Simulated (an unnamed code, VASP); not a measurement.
**As in two plane-wave programs**

One calculation is typed for both programs; each brings its own data sets. How far apart do they land? The cell is taken from a series of runs on this material, whose earlier steps may have relaxed, scaled, displaced or heated it; both programs get it as it stands.

Main program and level: unnamed code; plane waves, with VASP 6.6.1 beside it; PBE.

## (1) Starting point

The cell holds 2 atoms: 2 As. Cell: a = 3.787 Å, b = 3.787 Å, c = 26.580 Å, α = 90.0°, β = 90.0°, γ = 120.0°. Vacuum lies along c.

As a file:

```cif
data_structure
_symmetry_space_group_name_H-M 'P 1'
_symmetry_Int_Tables_number 1
_cell_length_a 3.7866
_cell_length_b 3.7866
_cell_length_c 26.5800
_cell_angle_alpha 90.000
_cell_angle_beta 90.000
_cell_angle_gamma 120.000
_cell_volume 330.04
loop_
_atom_site_label
_atom_site_type_symbol
_atom_site_fract_x
_atom_site_fract_y
_atom_site_fract_z
_atom_site_occupancy
As1 As 0.33333 0.66667 0.40152 1
As2 As 0.66667 0.33333 0.35092 1
```

## (2) VASP: zone-centre phonons, PBE

Second derivatives magnify differences that forces hide, and they need a tight electronic threshold.

Lines of VASP's logs that name or quote its potential files are left out.

File INCAR:

```
SYSTEM = As
PREC = Accurate
ENCUT = 500
EDIFF = 1E-08
NELM = 120
ISMEAR = 0
SIGMA = 0.01
LREAL = .FALSE.
ALGO = Normal
GGA = PE
NBANDS = 11
LORBIT = 11
LWAVE = .FALSE.
LCHARG = .FALSE.
ISIF = 2
IBRION = 8
LASPH = .TRUE.
GGA_COMPAT = .FALSE.
EFERMI = MIDGAP
NELMDL = -8
KPAR = 2
```

File POSCAR:

```
As
1.0
    3.7865506770      0.0000000000      0.0000000000
   -1.8932753385      3.2792490789      0.0000000000
    0.0000000000      0.0000000000     26.5800000000
As
2
Direct
    0.3333333334      0.6666666668      0.4015231746
    0.6666666668      0.3333333334      0.3509222731
```

File KPOINTS:

```
Automatic mesh
0
Gamma
9 9 1
0 0 0
```

The projector-augmented-wave data sets are As (PBE family, release 64).

Started as:

```console
$ mpirun -np 2 vasp_std
```

Numbers of over 12 decimals in the logs are rounded to 6 here.

Log:

```text
[banner, memory and clock lines left out]
running    2 mpi-ranks, on    1 nodes
 distrk:  each k-point on    1 cores,    2 groups
 distr:  one band on    1 cores,    1 groups

 POSCAR found type information on POSCAR As
 POSCAR found :  1 types and       2 ions
 LDA part: xc-table for (Slater+PW92), standard interpolation
 POSCAR, INCAR and KPOINTS ok, starting setup
 FFT: planning ... GRIDC
 FFT: planning ... GRID_SOFT
 FFT: planning ... GRID
 WAVECAR not read
 entering main loop
       N       E                     dE             d eps       ncg     rms          rms(c)
DAV:   1     0.629414704976E+02    0.62941E+02   -0.25454E+03   264   0.543E+02
DAV:   2    -0.240007408332E+01   -0.65342E+02   -0.59396E+02   435   0.852E+01
DAV:   3    -0.922625933825E+01   -0.68262E+01   -0.68134E+01   399   0.403E+01
DAV:   4    -0.928924923608E+01   -0.62990E-01   -0.62970E-01   336   0.467E+00
DAV:   5    -0.928982916145E+01   -0.57993E-03   -0.57992E-03   370   0.496E-01
DAV:   6    -0.928983270276E+01   -0.35413E-05   -0.35413E-05   359   0.330E-02
DAV:   7    -0.928983272088E+01   -0.18124E-07   -0.18087E-07   375   0.231E-03
DAV:   8    -0.928983272101E+01   -0.13188E-09   -0.89951E-10   378   0.173E-04    0.299E+00
DAV:   9    -0.925551485895E+01    0.34318E-01   -0.18301E-02   303   0.762E-01    0.181E+00
DAV:  10    -0.923702505653E+01    0.18490E-01   -0.41155E-02   306   0.113E+00    0.126E-01
DAV:  11    -0.923710105645E+01   -0.76000E-04   -0.27668E-03   322   0.298E-01    0.676E-02
DAV:  12    -0.923711612538E+01   -0.15069E-04   -0.33866E-04   368   0.105E-01    0.180E-02
DAV:  13    -0.923710841665E+01    0.77087E-05   -0.30797E-05   329   0.300E-02    0.949E-03
DAV:  14    -0.923713779104E+01   -0.29374E-04   -0.33658E-05   296   0.227E-02    0.506E-03
[...]
DAV:  18    -0.923727437712E+01   -0.10593E-04   -0.40463E-07   361   0.290E-03    0.923E-04
DAV:  19    -0.923728425931E+01   -0.98822E-05   -0.37733E-07   340   0.191E-03    0.942E-04
DAV:  20    -0.923728741880E+01   -0.31595E-05   -0.88874E-08   363   0.987E-04    0.471E-04
DAV:  21    -0.923728942625E+01   -0.20075E-05   -0.34841E-08   306   0.554E-04    0.661E-04
DAV:  22    -0.923729028455E+01   -0.85829E-06   -0.17192E-08   331   0.382E-04    0.535E-05
DAV:  23    -0.923729055976E+01   -0.27521E-06   -0.32588E-09   354   0.149E-04    0.740E-05
DAV:  24    -0.923729071025E+01   -0.15049E-06   -0.27634E-09   304   0.113E-04    0.696E-06
DAV:  25    -0.923729071813E+01   -0.78859E-08    0.62275E-10   249   0.234E-05
   1 F= -.92372907E+01 E0= -.92372907E+01  d E =0.000000E+00
 Linear response reoptimize wavefunctions to high precision
DAV:   1    -0.923729072705E+01   -0.89194E-08    0.57677E-10   333   0.184E-05
DAV:   2    -0.923729072708E+01   -0.25238E-10    0.67690E-10   229   0.207E-06
 Linear response DOF=           2
 Linear response progress:
  Degree of freedom:   1/  2
       N       E                     dE             d eps       ncg     rms          rms(c)
RMM:   1    -0.399058098631E-01   -0.39906E-01    0.38974E-02  2187   0.107E+00
RMM:   2    -0.387403918738E-01    0.11654E-02   -0.21249E-03  1463   0.250E-01    0.560E-02
RMM:   3    -0.386731582504E-01    0.67234E-04   -0.10187E-04  1428   0.443E-02    0.327E-02
RMM:   4    -0.386440826495E-01    0.29076E-04   -0.43393E-05  1607   0.296E-02    0.372E-03
RMM:   5    -0.386346927537E-01    0.93899E-05   -0.17377E-06  1619   0.498E-03    0.934E-04
RMM:   6    -0.386314727904E-01    0.32200E-05    0.12466E-06  1661   0.123E-03    0.321E-04
RMM:   7    -0.386302264381E-01    0.12464E-05   -0.36881E-07  1674   0.588E-04    0.559E-05
RMM:   8    -0.386302808521E-01   -0.54414E-07   -0.10838E-07  1760   0.935E-05    0.292E-05
RMM:   9    -0.386303059498E-01   -0.25098E-07    0.14037E-08  1658   0.616E-05    0.691E-06
RMM:  10    -0.386302960061E-01    0.99438E-08    0.10120E-08  1742   0.215E-05    0.252E-06
 first order change of Fermi-energy   0.93965E-04
 force on displaced ion       1 direction 1 :  -6.597  -0.003  -0.000
 Linear response progress:
  Degree of freedom:   2/  2
       N       E                     dE             d eps       ncg     rms          rms(c)
RMM:   1    -0.640245611725E-01   -0.64025E-01    0.46081E-02   576   0.106E+00
RMM:   2    -0.630189015893E-01    0.10057E-02   -0.17077E-03   450   0.234E-01    0.803E-02
RMM:   3    -0.625516913197E-01    0.46721E-03   -0.22368E-04   471   0.719E-02    0.477E-02
RMM:   4    -0.622107944046E-01    0.34090E-03   -0.25198E-04   495   0.715E-02    0.139E-02
RMM:   5    -0.622255394812E-01   -0.14745E-04   -0.40961E-06   502   0.118E-02    0.549E-03
RMM:   6    -0.622450931271E-01   -0.19554E-04   -0.75686E-07   506   0.447E-03    0.160E-03
RMM:   7    -0.622506164209E-01   -0.55233E-05   -0.14532E-07   495   0.175E-03    0.989E-04
RMM:   8    -0.622605854567E-01   -0.99690E-05   -0.58694E-07   489   0.254E-03    0.689E-04
RMM:   9    -0.622663696716E-01   -0.57842E-05   -0.25732E-07   512   0.122E-03    0.211E-04
RMM:  10    -0.622695901978E-01   -0.32205E-05   -0.91213E-08   499   0.698E-04    0.163E-04
RMM:  11    -0.622706041577E-01   -0.10140E-05   -0.20462E-07   536   0.834E-04    0.846E-05
RMM:  12    -0.622708398369E-01   -0.23568E-06   -0.15915E-08   521   0.207E-04    0.549E-05
RMM:  13    -0.622710459852E-01   -0.20615E-06   -0.27021E-08   534   0.256E-04    0.222E-05
RMM:  14    -0.622711442097E-01   -0.98224E-07    0.24819E-09   519   0.101E-04    0.292E-05
RMM:  15    -0.622712011807E-01   -0.56971E-07    0.14925E-08   529   0.654E-05    0.866E-06
RMM:  16    -0.622712236807E-01   -0.22500E-07    0.39300E-08   517   0.270E-05    0.222E-06
RMM:  17    -0.622712132331E-01    0.10448E-07    0.55456E-08   506   0.160E-05    0.133E-06
RMM:  18    -0.622712127644E-01    0.46874E-09    0.29507E-08   466   0.811E-06    0.660E-07
 first order change of Fermi-energy   0.13779E+01
 force on displaced ion       1 direction 3 :   0.000  -0.000 -11.316
 Linear response finished
```

Parts of OUTCAR (step 2):

```text
ion  position               nearest neighbor table
   1  0.333  0.667  0.402-   2 2.57   2 2.57   2 2.57
   2  0.667  0.333  0.351-   1 2.57   1 2.57   1 2.57

  LATTYP: Found a hexagonal cell.
 ALAT       =     3.7865506770
 C/A-ratio  =     7.0195812145

 Subroutine GETGRP returns: Found 12 space group operations
 (whereof  6 operations were pure point group operations)

The static configuration has the point symmetry C_3v.
 The point group associated with its full space group is D_3d.

 Found     12 irreducible k-points:

   k-points           NKPTS =     12   k-points in BZ     NKDIM =     12   number of bands    NBANDS=     11

   dimension x,y,z NGX =    28 NGY =   28 NGZ =  196
   dimension x,y,z NGXF=    56 NGYF=   56 NGZF=  392

   ENCUT  =  500.0 eV  36.75 Ry    6.06 a.u.   6.90  6.90 48.46*2*pi/ulx,y,z

   NELECT =      10.0000    total number of electrons

 k-points in reciprocal lattice and weights: Automatic mesh
   0.00000000  0.00000000  0.00000000       0.012
   0.11111111 -0.00000000  0.00000000       0.074
   0.22222222 -0.00000000  0.00000000       0.074
   0.33333333 -0.00000000  0.00000000       0.074
   0.44444444 -0.00000000  0.00000000       0.074
   0.11111111  0.11111111  0.00000000       0.074
   0.22222222  0.11111111  0.00000000       0.148
   0.33333333  0.11111111  0.00000000       0.148
   0.44444444  0.11111111  0.00000000       0.074
   0.22222222  0.22222222  0.00000000       0.074
   0.33333333  0.22222222  0.00000000       0.148
   0.33333333  0.33333333  0.00000000       0.025

 average (electrostatic) potential at core
       1 -58.4187       2 -58.4187

  Total       -1.8625813     -1.8625813      0.0841084      0.0000000     -0.0000000     -0.0000000
  in kB       -9.0417535     -9.0417535      0.4082977      0.0000000     -0.0000000     -0.0000000
  external PRESSURE =      -5.8917364 kB  Pullay stress =       0.0000000 kB

  energy-cutoff  :      500.00
  volume of cell :      330.04
      direct lattice vectors                 reciprocal lattice vectors
     3.786550677  0.000000000  0.000000000     0.264092596  0.152473932  0.000000000
    -1.893275339  3.279249079  0.000000000     0.000000000  0.304947863  0.000000000
     0.000000000  0.000000000 26.580000000     0.000000000  0.000000000  0.037622272

 POSITION                                       TOTAL-FORCE (eV/Angst)
 -----------------------------------------------------------------------------------
      0.00000      2.18617     10.67249         0.000000      0.000000      0.063828
      1.89328      1.09308      9.32751        -0.000000     -0.000000     -0.063828
 -----------------------------------------------------------------------------------
    total drift:                               -0.000000     -0.000000      0.000001

 Eigenvectors and eigenvalues of the dynamical matrix
 ----------------------------------------------------

   1 f  =    8.592215 THz    53.986478 2PiTHz  286.605437 cm-1    35.534529 meV
             X         Y         Z           dx          dy          dz
      0.000000  2.186166 10.672486     0.000000    0.000000    0.707107
      1.893275  1.093083  9.327514     0.000000   -0.000000   -0.707107

   2 f  =    6.560655 THz    41.221812 2PiTHz  218.839899 cm-1    27.132677 meV
             X         Y         Z           dx          dy          dz
      0.000000  2.186166 10.672486     0.707107   -0.000001    0.000000
      1.893275  1.093083  9.327514    -0.707107    0.000001   -0.000000

   3 f  =    6.560655 THz    41.221812 2PiTHz  218.839899 cm-1    27.132677 meV
             X         Y         Z           dx          dy          dz
      0.000000  2.186166 10.672486    -0.000001   -0.707107    0.000000
      1.893275  1.093083  9.327514     0.000001    0.707107   -0.000000

   4 f/i=    0.000000 THz     0.000001 2PiTHz    0.000003 cm-1     0.000000 meV
             X         Y         Z           dx          dy          dz
      0.000000  2.186166 10.672486    -0.436577   -0.554382    0.045398
      1.893275  1.093083  9.327514    -0.436577   -0.554382    0.045398

   5 f/i=    0.000000 THz     0.000001 2PiTHz    0.000004 cm-1     0.000001 meV
             X         Y         Z           dx          dy          dz
      0.000000  2.186166 10.672486     0.555761   -0.432357    0.064788
      1.893275  1.093083  9.327514     0.555761   -0.432357    0.064788

   6 f/i=    0.000000 THz     0.000001 2PiTHz    0.000006 cm-1     0.000001 meV
             X         Y         Z           dx          dy          dz
      0.000000  2.186166 10.672486    -0.023036    0.075682    0.702667
      1.893275  1.093083  9.327514    -0.023036    0.075682    0.702667

 ELASTIC MODULI CONTR FROM IONIC RELAXATION (kBar)
 Direction    XX          YY          ZZ          XY          YZ          ZX
 --------------------------------------------------------------------------------
 XX         -14.4863     -9.7766    -34.5799     -0.0000    -11.1948     -0.0000
 YY          -9.7766    -14.4863    -34.5799     -0.0000     11.1948     -0.0000
 ZZ         -34.5799    -34.5799    -98.5680     -0.0000      0.0000     -0.0000
 XY          -0.0000     -0.0000     -0.0000     -2.3548      0.0000    -11.3919
 YZ         -11.1948     11.1948      0.0000      0.0000    -53.2198      0.0000
 ZX          -0.0000     -0.0000     -0.0000    -11.3919      0.0000    -55.1108
 --------------------------------------------------------------------------------
```

## (3) the unnamed code: zone-centre phonons, PBE

The unnamed code runs on its PAW soft_1 files.

The same cell, functional and mesh now go to the unnamed code, which takes its cutoff from its data sets.

File input.yaml:

```yaml
crystal:
  lattice:
    - [3.786550677, 0.0, 0.0]
    - [-1.8932753385, 3.2792490789, 0.0]
    - [0.0, 0.0, 26.58]
  atoms:
    - { symbol: As, position: [0.3333333333, 0.6666666667, 0.4015231746] }
    - { symbol: As, position: [0.6666666667, 0.3333333333, 0.3509222731] }
  periodic: [true, true, false]
kpoints:
  mp_grid: { grid: [9, 9, 1] }
hamiltonian:
  xc: pbe
  pseudopotentials: { kind: paw, paw: { folder: soft_1 } }
scf:
  occupations: { method: fixed }
output:
  eigenvalues: true
phonons:
  method: dfpt
```

Started as:

```console
$ dft run input.yaml --threads 4 --pin off --max-ram 16384MiB --backend cpu --events-out ev --progress --plain --runs-dir out
```

Log:

```text
Warning: crystal.symmetry: narrowed to the stabiliser of the run's FFT grids — unitary ops 12 → 6. A phonons.method: dfpt run fills in the rows of the dynamical matrix that it does not solve by its symmetry operations, which is exact only for operations that map its FFT grids onto themselves: filled in by any other, the frequencies could depend on the order in which like atoms are typed, or, by more than the grids' own error, on where the crystal sits among the grids' points. Excluded: 6 operations. The run can therefore solve more perturbations, solve them on more k-points, or both, and cost more. [rest of the remark cut]
Engine: dft, x86_64-unknown-linux-gnu
Pseudopotentials: kind: paw
Pseudopotential: As, paw, valence charge 15, recommended cutoff 420 eV (normal), soft_1/As.paw
Functional definition: PBE
  parameter kappa = 0.804
  parameter beta = 0.066725
  exchange = pbe_x(kappa = kappa, mu = beta*pi^2/3)
  correlation = pbe_c(beta = beta)
Crystal: 2 atoms, lattice volume = 330.045 Å³
Basis set: ecut = 420 eV, 6473 PW (Γ), exchange–correlation on 54×54×360 points (8 copies of the dense FFT grid, shifted against one another)
Bands: 19, of which v1, the nominal top of the filled ones, is band 15 counted from 1 (14 counted from 0)
Symmetry: 12 space group operations
k-points: 25 of 81 (irreducible under 2 space group operations, time reversal used)
Non-local potential: As, projectors of the file, l = 0: 2, l = 1: 2, l = 2: 3, l = 3: 1
PAW form: soft (Blöchl's): semilocal exchange-correlation on the pseudo side does not see the compensation charge
PAW one-centre angular grid: As, 590 points (default); XC on 64 Gauss nodes
Initial density: superposition of atomic densities (neutral atoms: chi_scale 0, normalization atom)
Initial wavefunctions: pseudopotential atomic-orbital guess
Functional: x = pbe(κ = 0.804, μ = 0.219515), c = pbe(β = 0.066725)
iter 1 solved again at ethr=9.00e-4 eV; its pass at ethr=3.10e-3 eV (dr2=2.70e-1 eV) is discarded
SCF iter   1: F=—  HF=-9712.222353 eV  |F-HF|=—  |Δ(HF+E_count)|=         —  Δρ=1.03e-2  dr2=2.71e-1  ethr=9.00e-4  ⟨swp⟩=2.0  Hψ=2948  notcnv=0  defer=41
preconditioner: auto → none  [insulator: Δε(μ)=1.216 eV  Ē_g=9.200 eV  n_scr=14 (ndim 8)  ℏωp=6.5 eV  f_vac=0.789  ε∞_Penn≈1.5]
SCF iter   2: F=—  HF=-9712.186889 eV  |F-HF|=—  |Δ(HF+E_count)|=   3.55e-2  Δρ=4.85e-3  dr2=5.11e-2  ethr=9.00e-4  ⟨swp⟩=2.4  Hψ=616  notcnv=0  defer=48
SCF iter   3: F=—  HF=-9712.183391 eV  |F-HF|=—  |Δ(HF+E_count)|=   3.50e-3  Δρ=5.14e-4  dr2=3.03e-4  ethr=1.70e-4  ⟨swp⟩=3.0  Hψ=733  notcnv=0  defer=49
SCF iter   4: F=—  HF=-9712.183371 eV  |F-HF|=—  |Δ(HF+E_count)|=   1.94e-5  Δρ=1.22e-4  dr2=2.44e-5  ethr=1.01e-6  ⟨swp⟩=3.0  Hψ=1037  notcnv=0  defer=48
SCF iter   5: F=—  HF=-9712.183357 eV  |F-HF|=—  |Δ(HF+E_count)|=   1.42e-5  Δρ=3.39e-5  dr2=1.94e-6  ethr=8.14e-8  ⟨swp⟩=3.0  Hψ=966  notcnv=0  defer=47
SCF iter   6: F=—  HF=-9712.183363 eV  |F-HF|=—  |Δ(HF+E_count)|=   5.97e-6  Δρ=7.16e-6  dr2=4.54e-7  ethr=6.48e-9  ⟨swp⟩=4.0  Hψ=1014  notcnv=0  defer=45
SCF iter   7: F=—  HF=-9712.183363 eV  |F-HF|=—  |Δ(HF+E_count)|=   1.67e-7  Δρ=1.15e-6  dr2=4.19e-9  ethr=1.51e-9  ⟨swp⟩=2.6  Hψ=630  notcnv=0  defer=44
SCF iter   8: F=—  HF=-9712.183363 eV  |F-HF|=—  |Δ(HF+E_count)|=   2.53e-9  Δρ=3.07e-7  dr2=2.70e-10  ethr=1.40e-11  ⟨swp⟩=3.2  Hψ=988  notcnv=0  defer=45
SCF iter   9: F=-9712.183363 eV  HF=-9712.183363 eV  |F-HF|=0.00e0  |Δ(HF+E_count)|=  2.35e-10  Δρ=5.04e-8  dr2=2.19e-11  ethr=1.00e-12  ⟨swp⟩=18.6  Hψ=4096  notcnv=0
SCF 1 converged in 9 iterations: F = -9712.183363 eV  dr2 = 2.19e-11
  greatest PAW one-centre occupation: 0.999 electrons in one spin orbital (limit 2), on the As atom at site 1 (counted from 0), in its partial waves of l = 2
DFPT response loops at Γ: preconditioner auto → none (the input reference at scf.mixing.eps_inf says where Resta's filter doesn't serve); β = 0.50; Broyden in place of MSR1
SCF converged after 9 iterations
Free energy (F): -9712.183363 eV
Harris-Foulkes:  -9712.183363 eV  (|F-HF|=0.00e0)
Internal energy: -9712.183363 eV  (E = F + TS)
E sigma→0 (E₀):  -9712.183363 eV
Fermi energy:    -5.507928 eV
--- Per-component energies (eV) ---
  E_band       = -915.387493
  E_kinetic    = 190.164506
  E_local      = -41568.041301  (includes V_loc(G=0)·N_el)
  E_nonlocal   = -786.125004
  E_hartree    = 20808.681515
  E_xc         = -138.459380
  E_vxc        = -144.171458  (∫ρ·V_xc dr)
  E_paw        = -4026.738138  (= ΣΔE_a)
  E_vpaw       = -224.576793  (= ΣTr[D̂ρ^β])
  E_aug_tail   = -0.000010  (compensation charges beyond the density's cutoff)
  E_ewald      = 15808.334449
  E_smearing   = -0.000000  (= −TS)
  E_closure    = -0.000000  (closes the sum)
  Σ components = -9712.183363   (vs F -9712.183363, Δ=0.00e0)
--- Band table (eV; the first three rows and the last of 25) ---
  k-point 0: bands = [... 11 lower, -12.3809, -5.8588, -5.8588, -5.5460, -4.3229, -2.3727, -2.3727, -0.4737]
  k-point 1: bands = [... 11 lower, -12.4306, -6.9737, -6.1363, -5.5162, -3.4836, -2.4622, -2.0623, -0.2967]
  k-point 2: bands = [... 11 lower, -12.7093, -8.1731, -6.6769, -5.5797, -3.7533, -1.6404, -1.5356, 0.1450]
  k-point 24: bands = [... 11 lower, -13.7824, -8.5451, -8.2159, -6.0943, -2.4004, -2.2548, -1.2457, 1.2571]
--- Phonons (Γ-DFPT): 4 representative perturbations + reference, on 25 of 81 k-points (Σ response iterations 18) ---
  ASR residual: 1.830e-5 → 0.000e0 eV/Å²; symmetrization residual: 2.568e-5 eV/Å²
  The last average, over the group as it would stand without the narrowing to the FFT grids, took up to 3.553e-15 eV/Å² of the zone centre's force constants
  ASR residual per site (eV/Å²): 1.61e-5 1.83e-5
  Γ frequencies (cm⁻¹): 0.00 0.00 0.00 216.48 216.48 284.19
  non-analytic LO–TO correction: not included (Born effective charges unavailable; polar crystals: no LO–TO splitting at Γ)
```

Wall time 16 s (4 threads of Intel Xeon Platinum 8488C (Sapphire Rapids), shared host); peak memory 1 GiB.

In the SCF lines HF is the Harris–Foulkes energy and dr2 the Hartree energy of the density residual, in eV; the loop may stop once dr2 is under the threshold and the program's other checks hold. Hψ counts applications of the Hamiltonian.

## (4) Side by side

Known differences besides the potentials themselves: fixed occupations in the unnamed code, narrow Gaussian smearing in VASP; the unnamed code cuts the interaction across the vacuum, VASP repeats the sheet without a dipole correction; the data sets hold 30 valence electrons in the unnamed code (on its PAW soft_1 files) and 10 in VASP; the cutoff is 420 eV in the unnamed code and 500 eV in VASP. Total energies have different zeros and are not compared.

The two programs side by side:

| quantity | unnamed code | VASP | difference |
| --- | --- | --- | --- |
| optical mode 1 to 2 (cm⁻¹) | 216.5 | 218.8 | -1.08 % |
| optical mode 3 (cm⁻¹) | 284.2 | 286.6 | -0.84 % |

Modes are paired by rising frequency, not by their patterns, so a pair may set unlike modes beside each other; they are those without the splitting of longitudinal modes. Where the cell holds vacuum, a pressure given here is an average over it and none of the material.

## (5) Outcome

```
r.m.s. difference of the optical zone-centre modes, each program's sorted by frequency (zone-centre phonons, PBE) : 2.4 cm⁻¹
difference in optical mode 1 to 2 (zone-centre phonons, PBE)                                                      : -1.1 %
```

In words: The r.m.s. difference of the optical zone-centre modes, each program's sorted by frequency is 2.4 cm⁻¹ (zone-centre phonons, PBE). The data sets hold unlike numbers of valence electrons (30 in the unnamed code and 10 in VASP), so part of the differences may come from the potentials. Among the rows given in per cent, the largest difference of the zone-centre phonons, PBE pair is in optical mode 1 to 2, -1.1 %. How closely two codes agree says nothing of how well the functional describes the real material.

[Lines on the potential files, build, host, timing and source positions are cut from VASP's logs without a mark.]

[Logs are printed without paths, hosts, clocks, repeated set-up lines and the standing remarks that a program may print on its own settings, such as how far it seeks lower states.]

[Hosts, paths, dates, database ids (printed as entryN), source tags and the programs' standing remarks are cut or masked in the printed files.]

[VASP runs that did not converge can be left out without a line of their own.]
